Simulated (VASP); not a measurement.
# HI2O (P1) in VASP: single point with PBE

Aim: the single point of HI2O with PBE.

All numbers are computed with VASP 6.6.1; they aren't measurements. Logs are shortened: lines on timing, memory, paths and dates and some standing lists are left out, and cuts for length are marked.

**1. Starting point**

The typed cell holds 8 atoms: a = 3.615 Å, b = 7.418 Å, c = 7.005 Å, α = 74.84°, β = 90.20°, γ = 103.96°.

The cell was built by a generator and needn't be a form met in nature.

**2. Single point, PBE**

Contents of INCAR:

```
SYSTEM = HI2O
PREC = Accurate ; ENCUT = 520
EDIFF = 1E-7 ; ISMEAR = -1
SIGMA = 0.1 ; LREAL = .False.
LASPH = .True. ; NELM = 100
ALGO = Fast ; ISIF = 2
LWAVE = .False. ; LCHARG = .True.
GGA = PE ; LELF = .True.
LVHAR = .True. ; NBANDS = 31
```

Contents of KPOINTS:

```
Automatic mesh
0
Gamma
  5 3 3
  0.5 0 0
```

Contents of POSCAR:

```
HI2O
1.0
    0.0045627800      3.6152054800      0.0078418100
    7.1970711600     -1.7985641500     -0.0159613200
    1.8697274600     -0.0122850100     -6.7506879000
H I O
2 4 2
Direct
    0.9991400000      0.9925800000      0.7057660000
    0.9823180000      0.0032390000      0.2888160000
    0.1738930000      0.2669790000      0.9328860000
    0.8712730000      0.7516530000      0.0705100000
    0.1373270000      0.3153250000      0.4144660000
    0.8196820000      0.6971990000      0.5793760000
    0.5061330000      0.9947090000      0.6997920000
    0.5113550000      0.9952180000      0.2854160000
```

Potentials or basis: VASP PAW PBE potentials, release 64 (H, I, O).

The run is started by

```
$ cat potpaw_PBE.64/H/POTCAR potpaw_PBE.64/I/POTCAR potpaw_PBE.64/O/POTCAR > POTCAR
$ mpirun -np 1 vasp_std > vasp.out
```

OUTCAR:

```text
SYSTEM = HI2O
   PREC = Accurate
   ENCUT = 520
   EDIFF = 1E-7
   ISMEAR = -1
   LREAL = .False.
   LASPH = .True.
   NELM = 100
   ISIF = 2
   GGA = PE

 ion  position               nearest neighbor table
   1  0.999  0.993  0.706-
   2  0.982  0.003  0.289-
   3  0.174  0.267  0.933-   5 3.49   5 3.56
   4  0.871  0.752  0.071-   6 3.48   6 3.57
   5  0.137  0.315  0.414-   3 3.49   3 3.56
   6  0.820  0.697  0.579-   4 3.48   4 3.57
   7  0.506  0.995  0.700-
   8  0.511  0.995  0.285-

  LATTYP: Found a triclinic cell.
 ALAT       =     7.4184176916
 B/A-ratio  =     0.9442502185
 C/A-ratio  =     0.4873299152
 COS(alpha) =     0.0035073134
 COS(beta)  =     0.2412252491
 COS(gamma) =     0.2614537989

  Lattice vectors:

 A1 = (  -7.1970711600,   1.7985641500,   0.0159613200)
 A2 = (  -1.8697274600,   0.0122850100,   6.7506879000)
 A3 = (   0.0045627800,   3.6152054800,   0.0078418100)

Analysis of symmetry for initial positions (statically):
=====================================================================
 Subroutine PRICEL returns:
 Original cell was already a primitive cell.

 Routine SETGRP: Setting up the symmetry group for a
 triclinic supercell.

 Subroutine GETGRP returns: Found  1 space group operations
 (whereof  1 operations were pure point group operations)
 out of a pool of  2 trial point group operations.

The static configuration has the point symmetry C_1 .

Analysis of symmetry for dynamics (positions and initial velocities):
=====================================================================
 Subroutine PRICEL returns:
 Original cell was already a primitive cell.

 Routine SETGRP: Setting up the symmetry group for a
 triclinic supercell.

 Subroutine GETGRP returns: Found  1 space group operations
 (whereof  1 operations were pure point group operations)
 out of a pool of  2 trial point group operations.

The dynamic configuration has the point symmetry C_1 .

 Subroutine INISYM returns: Found  1 space group operations
 (whereof  1 operations are pure point group operations),
 and found     1 'primitive' translations

----------------------------------------------------------------------------------------

                                     Primitive cell

  volume of cell :     175.6186

  direct lattice vectors                    reciprocal lattice vectors
     0.004562780  3.615205480  0.007841810     0.069134757  0.276481751  0.018644999
     7.197071160 -1.798564150 -0.015961320     0.138966076 -0.000258879  0.038489688
     1.869727460 -0.012285010 -6.750687900    -0.000248262  0.000321782 -0.148202398

  length of vectors
     3.615216864  7.418417692  7.004842526     0.285603588  0.144198104  0.148202955

  position of ions in fractional coordinates (direct lattice)
     0.999140000  0.992580000  0.705766000
     0.982318000  0.003239000  0.288816000
     0.173893000  0.266979000  0.932886000
     0.871273000  0.751653000  0.070510000
     0.137327000  0.315325000  0.414466000
     0.819682000  0.697199000  0.579376000
     0.506133000  0.994709000  0.699792000
     0.511355000  0.995218000  0.285416000

  ion indices of the primitive-cell ions
   primitive index   ion index
                 1           1
                 2           2
                 3           3
                 4           4
                 5           5
                 6           6
                 7           7
                 8           8

----------------------------------------------------------------------------------------

 KPOINTS: Automatic mesh

Automatic generation of k-mesh.
 Grid dimensions read from file:
 generate k-points for:    5    3    3

 Generating k-lattice:

  Cartesian coordinates                     Fractional coordinates (reciprocal lattice)
     0.013826951  0.055296350  0.003729000     0.200000000 -0.000000000 -0.000000000
     0.046322025 -0.000086293  0.012829896     0.000000000  0.333333333  0.000000000
    -0.000082754  0.000107261 -0.049400799     0.000000000  0.000000000  0.333333333

  Length of vectors
     0.057120718  0.048066035  0.049400985

  Shift w.r.t. Gamma in fractional coordinates (k-lattice)
     0.500000000  0.000000000  0.000000000

 Subroutine IBZKPT returns following result:
 ===========================================

 Found     23 irreducible k-points:

 Following reciprocal coordinates:
            Coordinates               Weight
  0.100000  0.000000 -0.000000      2.000000
  0.300000  0.000000  0.000000      2.000000
  0.500000  0.000000  0.000000      1.000000
  0.100000  0.333333 -0.000000      2.000000
  0.300000  0.333333 -0.000000      2.000000
  0.500000  0.333333 -0.000000      2.000000
[... 15 lines left out ...]
 -0.300000 -0.333333  0.333333      2.000000
 -0.100000 -0.333333  0.333333      2.000000
   k-points           NKPTS =     23   k-points in BZ     NKDIM =     23   number of bands    NBANDS=     31
   number of dos      NEDOS =    301   number of ions     NIONS =      8
   total plane-waves  NPLWV =  84672
   dimension x,y,z NGX =    28 NGY =   56 NGZ =   54
   dimension x,y,z NGXF=    56 NGYF=  112 NGZF=  108
   ions per type =               2   4   2
   NGX,Y,Z   is equivalent  to a cutoff of  12.88, 12.55, 12.82 a.u.
   NGXF,Y,Z  is equivalent  to a cutoff of  25.75, 25.10, 25.63 a.u.
 SYSTEM =  HI2O
   PREC   = accura    normal or accurate (medium, high low for compatibility)
   ISTART =      0    job   : 0-new  1-cont  2-samecut
   ICHARG =      2    charge: 1-file 2-atom 10-const
   ISPIN  =      1    spin polarized calculation?
   LNONCOLLINEAR =      F non collinear calculations
   LSORBIT =      F    spin-orbit coupling
   LASPH  =      T    aspherical Exc in radial PAW
   ENCUT  =  520.0 eV  38.22 Ry    6.18 a.u.   6.72 13.79 13.02*2*pi/ulx,y,z
   NELM   =    100;   NELMIN=  2; NELMDL= -5     # of ELM steps
   EDIFF  = 0.1E-06   stopping-criterion for ELM
   LREAL  =      F    real-space projection
   EDIFFG = 0.1E-05   stopping-criterion for IOM
   NSW    =      0    number of steps for IOM
   IBRION =     -1    ionic relax: 0-MD 1-quasi-New 2-CG
   NFREE  =      0    steps in history (QN), initial steepest desc. (CG)
   ISIF   =      2    stress and relaxation
   ISYM   =      2    0-nonsym 1-usesym 2-fastsym
   POTIM  = 0.5000    time-step for ionic-motion
   TEBEG  =    0.0;   TEEND  =   0.0 temperature during run
   PSTRESS=    0.0 pullay stress
   NELECT =      42.0000    total number of electrons
   NUPDOWN=      -1.0000    fix difference up-down
   EMIN   =  10.00;   EMAX   =-10.00  energy-range for DOS
   EFERMI =   0.00;   METHOD = LEGACY
   ISMEAR =    -1;   SIGMA  =   0.10  broadening in eV -4-tet -1-fermi 0-gaus
   EFERMI_NEDOS =   21; number of points for ismear=-14 and -15
   IALGO  =     68    algorithm
   IMIX   =      4    mixing-type and parameters
     AMIX     =   0.40;   BMIX     =  1.00
     AMIX_MAG =   1.60;   BMIX_MAG =  1.00
  volume/ion in A,a.u.               =      21.95       148.14
  Fermi-wavevector in a.u.,A,eV,Ry     =   1.016173  1.920289 14.049486  1.032608
  Thomas-Fermi vector in A             =   2.149502
   LORBIT       =      0    0 simple, 1 ext, 2 COOP (PROOUT), +10 PAW based schemes
   GGA     = PE    functional components
   LHFCALC =     F    Hartree Fock is set to
   AEXX    =    0.0000 exact exchange contribution
   IVDW    =     0    specifies the selected vdW correction
   LEPSILON=     F    determine dielectric tensor
   LRPA    =     F    only Hartree local field effects (RPA)
 non-spin polarized calculation
 RMM-DIIS sequential band-by-band and
  energy-cutoff  :      520.00
  volume of cell :      175.62
 maximum number of plane-waves:      4739
   NGX = 13   NGY = 27   NGZ = 27

 number of electron      42.0000005 magnetization

 Free energy of the ion-electron system (eV)
  ---------------------------------------------------
  ext. energy  EPLUGINS =         0.00000000
  ---------------------------------------------------
  free energy    TOTEN  =       -15.30705779 eV

  energy without entropy =      -14.91667919  energy(sigma->0) =      -15.11186849

 E-fermi :   3.2324     XC(G=0):  -9.1164

 val. band max:        3.2270775506   @ k =   0.5000   0.0000   0.0000
 cond. band min:       3.2441305569   @ k =   0.1000   0.0000  -0.0000
 fundamental gap:      0.0170530063
 Fermi energy:         3.2324336728

 k-point     1 :       0.1000    0.0000   -0.0000
  band No.  band energies     occupation
      1     -13.0197      2.00000
      2     -12.7130      2.00000
      3      -9.6599      2.00000
      4      -9.0789      2.00000
      5      -8.8176      2.00000
      6      -8.6237      2.00000
[... 23 lines left out ...]
     30      11.2126      0.00000
     31      11.5737      0.00000

 k-point     2 :       0.3000    0.0000    0.0000
  band No.  band energies     occupation
      1     -12.8484      2.00000
      2     -12.6028      2.00000
      3      -9.3788      2.00000
      4      -8.8920      2.00000
      5      -8.5167      2.00000
      6      -8.2966      2.00000
[... 23 lines left out ...]
     30      10.8351      0.00000
     31      11.3586      0.00000

 k-point     3 :       0.5000    0.0000    0.0000
  band No.  band energies     occupation
      1     -12.7359      2.00000
      2     -12.5313      2.00000
      3      -9.1039      2.00000
      4      -8.8595      2.00000
      5      -8.3055      2.00000
      6      -8.0673      2.00000
[... 669 lines left out ...]
     30      11.3925      0.00000
     31      11.5505      0.00000

 k-point    23 :      -0.1000   -0.3333    0.3333
  band No.  band energies     occupation
      1     -12.9815      2.00000
      2     -12.7473      2.00000
      3      -9.5442      2.00000
      4      -9.1018      2.00000
      5      -8.9811      2.00000
      6      -8.6505      2.00000
[... 23 lines left out ...]
     30      11.4735      0.00000
     31      12.1200      0.00000

------------------------ aborting loop because EDIFF is reached ----------------------------------------

  FORCE on cell =-STRESS in cart. coord.  units (eV):
  Direction    XX          YY          ZZ          XY          YZ          ZX
  --------------------------------------------------------------------------------------
  -------------------------------------------------------------------------------------
  Total       -0.5340732    -14.9338318     -2.6250459      0.7743100      0.2557930      0.3938642
  in kB       -4.8723764   -136.2420997    -23.9484263      7.0640689      2.3336128      3.5932434
  external PRESSURE =     -55.0209675 kB  Pullay stress =       0.0000000 kB

 VOLUME and BASIS-vectors are now :
 -----------------------------------------------------------------------------
  energy-cutoff  :      520.00
  volume of cell :      175.62
      direct lattice vectors                 reciprocal lattice vectors
     0.004562780  3.615205480  0.007841810     0.069134757  0.276481751  0.018644999
     7.197071160 -1.798564150 -0.015961320     0.138966076 -0.000258879  0.038489688
     1.869727460 -0.012285010 -6.750687900    -0.000248262  0.000321782 -0.148202398

 POSITION                                       TOTAL-FORCE (eV/Angst)
 -----------------------------------------------------------------------------------
      8.46782      1.81821     -4.77241        -0.075085     -0.310163      0.130948
      0.56780      3.54191     -1.94206         0.002599     -1.708296     -0.053420
      3.66650      0.13702     -6.30052         0.179438      0.095281      0.055583
      5.54551      1.79707     -0.48116        -0.136493     -0.064322      0.045308
      3.04498     -0.07576     -2.80189        -0.224759     -0.076423     -0.124271
      6.10481      1.70224     -3.91589         0.298662     -0.215500      0.038306
      8.46972      0.03213     -4.73599        -0.013102      0.492608     -0.198370
      7.69864      0.05518     -1.93863        -0.031260      1.786815      0.105915
 -----------------------------------------------------------------------------------
    total drift:                                0.000180      0.000017      0.000071

  FREE ENERGIE OF THE ION-ELECTRON SYSTEM (eV)
  ---------------------------------------------------
  free  energy   TOTEN  =       -15.3070577902 eV

  energy  without entropy=      -14.9166791864  energy(sigma->0) =      -15.11186849
```

Run time: 2 min. Hardware: 1 thread of AMD EPYC 9R14 (Zen 4), shared host; peak memory 0.31 GiB.

What came out:

- Free energy: -15.3071 eV
- Pressure: -5.5 GPa
- Largest force: 1.790 eV/Å
- Band gap on the k mesh: none (metal or under the smearing width)

Forces in eV/Å, atoms in the order of the input:
```
H   -0.075 -0.310  0.131
H    0.003 -1.708 -0.053
I    0.179  0.095  0.056
I   -0.136 -0.064  0.045
I   -0.225 -0.076 -0.124
I    0.299 -0.215  0.038
O   -0.013  0.493 -0.198
O   -0.031  1.787  0.106
```

Stress tensor (GPa, compression positive):
```
 -0.49   0.71   0.36
  0.71 -13.62   0.23
  0.36   0.23  -2.39
```

Caveat: forces of over 1 eV/Å show positions far from the minimum, so gaps and moduli don't describe the material at rest. The run has no spin-orbit coupling, so splittings on I are missing.
